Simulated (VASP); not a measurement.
VASP runs on MgI2 (1T layered) share one base input (PBE GGA, plane waves, VASP's PBE PAW potentials (set 64)) and change the settings named in each case.

### KPOINTS
```
Automatic
0
Gamma
6 6 3
```

**INCAR**
```
! general
SYSTEM  = MgI2
PREC    = Accurate
ENCUT   = 400   ! plane-wave cut-off (eV)
LREAL   = .False.
LASPH   = .True.   ! aspherical one-centre terms

! electronic loop
EDIFF   = 1E-6   ! SCF stop (eV)
NELM    = 100   ! most electronic steps
ALGO    = Normal
LMAXMIX = 4   ! l cut-off of mixed one-centre charges

! smearing
ISMEAR  = 0   ! Gaussian
SIGMA   = 0.05   ! width (eV)

! functional
GGA     = PE   ! PBE

! ions
ISIF    = 2

! output
LWAVE   = .False.
LCHARG  = .False.
```

POSCAR:
```
MgI2
1
    2.1165000000    -3.6658850000     0.0000000000
    2.1165000000     3.6658850000     0.0000000000
    0.0000000000     0.0000000000     6.9972000000
Mg I
1 2
Direct
  0.0000000000   0.0000000000   0.0000000000
  0.3333330000   0.6666670000   0.2420000000
  0.6666670000   0.3333330000   0.7580000000
```

POTCAR, in this order: Mg I (PBE.64 set). Program: vasp_std.

```tsv
change	E(σ→0) (eV/atom)	pressure (GPa)	largest force (eV/Å)	−TS (eV)
base run	-2.5696	-0.44	0.217	0.0000
ISMEAR = 1	-2.5696	-0.44	0.217	0.0000
ISMEAR = 1, SIGMA = 0.5	-2.5676	-0.58	0.212	0.0775
ISMEAR = 1, SIGMA = 0.1	-2.5696	-0.44	0.221	0.0016
SIGMA = 0.1	-2.5696	-0.44	0.217	0.0000
ISMEAR = -1, SIGMA = 0.5	-2.5481	-0.27	0.184	-0.2017
ISMEAR = -5, SIGMA removed	-2.5696	-0.44	0.217	0.0000
ISMEAR = -4, SIGMA removed	-2.5696	-0.44	0.217	0.0000
```
 Unless said otherwise, spin-orbit coupling is left out, though it shifts the bands of the heavy elements here.

Left out are runs that ran out of time, are held back, or changed the cell or the kind of run, fixed moments of cells without a moment, rows past the twelfth, gaps on odd meshes, pressures of charged cells and columns that move by less than the noise.

The compound is MgI2 in the 1T layered structure. The cell was not relaxed at this level, forces remain on its atoms.
